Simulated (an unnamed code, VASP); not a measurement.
# WSe2 in two plane-wave programs, part 2 of 2

One calculation is typed for both programs; each brings its own data sets. How far apart do they land? Of the first pair: The structure shown is the start of the unnamed-code relaxation below; VASP solves that cell, so the two are compared at the walk's first step.

VASP 6.6.1 and the unnamed code.

So far. Step 3 (VASP: single point, r2SCAN with D3(BJ), start cell …): The run ends at a pressure of 10.44 GPa, with forces up to 0.56 eV/Å.

## Step 4: Differences

Known differences besides the potentials themselves: VASP keeps PBE cores, the unnamed code makes them for the functional; fixed occupations in the unnamed code, narrow Gaussian smearing in VASP; the data sets hold 92 valence electrons in the unnamed code (on its default PAW (the set named soft_2) files) and 36 in VASP; the cutoff is 500 eV in the unnamed code and 580 eV in VASP. Total energies have different zeros and are not compared.

Forces (eV/Å; atoms numbered as in POSCAR):

```csv
atom,"unnamed code x, y, z","VASP x, y, z"
Se1,"0.000, 0.000, -0.593","0.000, 0.000, -0.555"
Se2,"0.000, 0.000, 0.593","0.000, 0.000, 0.555"
Se3,"0.000, 0.000, -0.593","0.000, 0.000, -0.555"
Se4,"0.000, 0.000, 0.593","0.000, 0.000, 0.555"
W5,"0.000, 0.000, 0.000","0.000, 0.000, 0.000"
W6,"0.000, 0.000, 0.000","0.000, 0.000, 0.000"
```

The forces differ by 18 meV/Å r.m.s., which is 6.8 % of the r.m.s. force of 0.262 eV/Å (both taken over all components).

## Step 5: unnamed code: relaxation, r2SCAN with D3(BJ)

This run makes the geometry at which the two programs are then compared. The cell compared in this pair holds 115.71 Å³, against 113.57 Å³ for the pair before.

The structure compared here is the end of the unnamed-code relaxation.

This is the run of step 2 again, met here at its other cell.

## Step 6: VASP: single point, r2SCAN with D3(BJ), cell relaxed in part, pair 2

The same cell, functional and mesh now go to VASP, with its own data sets.

Input file INCAR:

```
SYSTEM = WSe2
PREC = Accurate
ENCUT = 660
EDIFF = 1E-06
NELM = 120
ISMEAR = 0
SIGMA = 0.01
LREAL = .FALSE.
ALGO = Normal
METAGGA = R2SCAN
IVDW = 12
VDW_S6 = 1
VDW_S8 = 0.78981345
VDW_A1 = 0.49484001
VDW_A2 = 5.73083694
LASPH = .TRUE.
NBANDS = 24
LORBIT = 11
LWAVE = .FALSE.
LCHARG = .FALSE.
ISIF = 2
GGA_COMPAT = .FALSE.
EFERMI = MIDGAP
LMIXTAU = .TRUE.
KPAR = 2
```

Input file POSCAR:

```
WSe2
1.0
    3.1700000000      0.0000000000      0.0000000000
   -1.5850000000      2.7453005300      0.0000000000
    0.0000000000      0.0000000000     13.2954985544
Se W
4 2
Direct
    0.3333333333      0.6666666667      0.9999848162
    0.3333333333      0.6666666667      0.2574864482
    0.0000000000      0.0000000000      0.4999848162
    0.0000000000      0.0000000000      0.7574864482
    0.0000000000      0.0000000000      0.1287356322
    0.3333333333      0.6666666667      0.6287356322
```

Input file KPOINTS:

```
Automatic mesh
0
Gamma
8 8 2
0 0 0
```

The projector-augmented-wave data sets are Se and W (PBE family, release 64).

The run is started by

```bash
$ mpirun -np 2 vasp_std
```

Numbers of over 12 decimals in the logs are rounded to 6 here.

Output:

```text
[banner, memory and clock lines left out]
running    2 mpi-ranks, on    1 nodes
[...]
[... a notice as in an earlier step ...]

 LDA part: xc-table for (None), standard interpolation
 POSCAR, INCAR and KPOINTS ok, starting setup
[...]
entering main loop
       N       E                     dE             d eps       ncg     rms          rms(c)
DAV:   1     0.103583122668E+03    0.10358E+03   -0.18628E+04   960   0.164E+03
DAV:   2    -0.148251886804E+03   -0.25184E+03   -0.24223E+03  1256   0.315E+02
DAV:   3    -0.167806833289E+03   -0.19555E+02   -0.19352E+02  1240   0.807E+01
DAV:   4    -0.168240533681E+03   -0.43370E+00   -0.43226E+00  1320   0.135E+01
[...]
DAV:  19    -0.163407067448E+03   -0.17849E-03   -0.43277E-04  1184   0.132E-01    0.177E-02
DAV:  20    -0.163407074966E+03   -0.75178E-05   -0.70116E-05  1272   0.468E-02    0.121E-02
DAV:  21    -0.163407074300E+03    0.66565E-06   -0.38215E-06  1056   0.152E-02
   1 F= -.16479537E+03 E0= -.16479537E+03  d E =0.000000E+00
```

From OUTCAR (step 6):

```text
 Edisp (eV)   -1.38830

  Total       7.35165     7.35165    -0.37177    -0.00000     0.00000     0.00000
  in kB     101.79862   101.79862    -5.14785    -0.00000     0.00000     0.00000
  external pressure =       66.15 kB  Pullay stress =        0.00 kB

 POSITION                                       TOTAL-FORCE (eV/Angst)
 -----------------------------------------------------------------------------------
     -0.00000      1.83020     13.29530        -0.000000      0.000000      0.049204
     -0.00000      1.83020      3.42341        -0.000000      0.000000     -0.049204
      0.00000      0.00000      6.64755         0.000000     -0.000000      0.049204
      0.00000      0.00000     10.07116         0.000000     -0.000000     -0.049204
      0.00000      0.00000      1.71160        -0.000000      0.000000      0.000000
     -0.00000      1.83020      8.35935         0.000000     -0.000000     -0.000000
 -----------------------------------------------------------------------------------
    total drift:                                0.000000     -0.000000     -0.000001

  FREE ENERGIE OF THE ION-ELECTRON SYSTEM (eV)
  ---------------------------------------------------
  free  energy   TOTEN  =      -164.7953735894 eV

  energy  without entropy=     -164.7953735894  energy(sigma->0) =     -164.79537359

[... 1 part as in an earlier step ...]

[... 2 further parts left out ...]
[key lines of the parts left out:]
E-fermi :   5.9571
```

The run ends at a pressure of 6.61 GPa, with forces up to 0.049 eV/Å.

## Step 7: Comparison

What differs besides the data sets and the points named for the pairs above, as far as they apply: the data sets hold 92 valence electrons in the unnamed code (on its default PAW (the set named soft_2) files) and 36 in VASP; the cutoff is 500 eV in the unnamed code and 660 eV in VASP; the unnamed code's pressure holds a Pulay correction, VASP's none. Total energies have different zeros and are not compared.

Compared:

| quantity | unnamed code | VASP | difference |
| --- | --- | --- | --- |
| pressure (GPa) | 7.19 | 6.61 | +0.58 |
| gap on the k mesh (eV) | 1.446 | 1.437 | +0.009 |

Forces (eV/Å; atoms numbered as in POSCAR):

| atom | unnamed code x, y, z | VASP x, y, z |
| --- | --- | --- |
| Se1 | 0.000, 0.000, 0.000 | 0.000, 0.000, 0.049 |
| Se2 | 0.000, 0.000, 0.000 | 0.000, 0.000, -0.049 |
| Se3 | 0.000, 0.000, 0.000 | 0.000, 0.000, 0.049 |
| Se4 | 0.000, 0.000, 0.000 | 0.000, 0.000, -0.049 |
| W5 | 0.000, 0.000, 0.000 | 0.000, 0.000, 0.000 |
| W6 | 0.000, 0.000, 0.000 | 0.000, 0.000, 0.000 |

The forces differ by 23 meV/Å r.m.s., where the r.m.s. force is 0.000 eV/Å in the unnamed code and 0.023 eV/Å in VASP: the atoms lie near their places of rest in the unnamed code, so a percentage would say little (all taken over all components). A gap on the mesh is an upper bound, since the band edges may lie between its points; neither run holds spin-orbit coupling, which can move the band edges of a compound of W.

## Step 8: Results

| Property | Result |
| --- | --- |
| r.m.s. force difference (single point, r2SCAN with D3(BJ), start cell, pair 1) | 6.8 % of the r.m.s. force |
| r.m.s. force difference (single point, r2SCAN with D3(BJ), cell relaxed in part, pair 2) | 23 meV/Å |
| difference in pressure (single point, r2SCAN with D3(BJ), cell relaxed in part, pair 2) | 0.58 GPa |

**Reading.** The r.m.s. force difference is 6.8 % of the r.m.s. force (single point, r2SCAN with D3(BJ), start cell, pair 1), beyond the 3 % picked in this series as the mark of a large difference. The data sets hold unlike numbers of valence electrons (92 in the unnamed code and 36 in VASP), so part of the differences may come from the potentials. What causes the difference of the single point, r2SCAN with D3(BJ), start cell, pair 1 pair stays open here. What causes the difference of the single point, r2SCAN with D3(BJ), cell relaxed in part, pair 2 pair stays open here. Such differences can come from data sets, numerical settings and the points named under the comparisons, not from the functional's error against experiment.

[Lines on the potential files, build, host, timing and source positions are cut from VASP's logs without a mark.]

[Logs are printed without paths, hosts, clocks, repeated set-up lines and the standing remarks that a program may print on its own settings, such as how far it seeks lower states.]

[Hosts, paths, dates, database ids (printed as entryN), source tags and the programs' standing remarks are cut or masked in the printed files.]

[VASP runs that did not converge can be left out without a line of their own.]
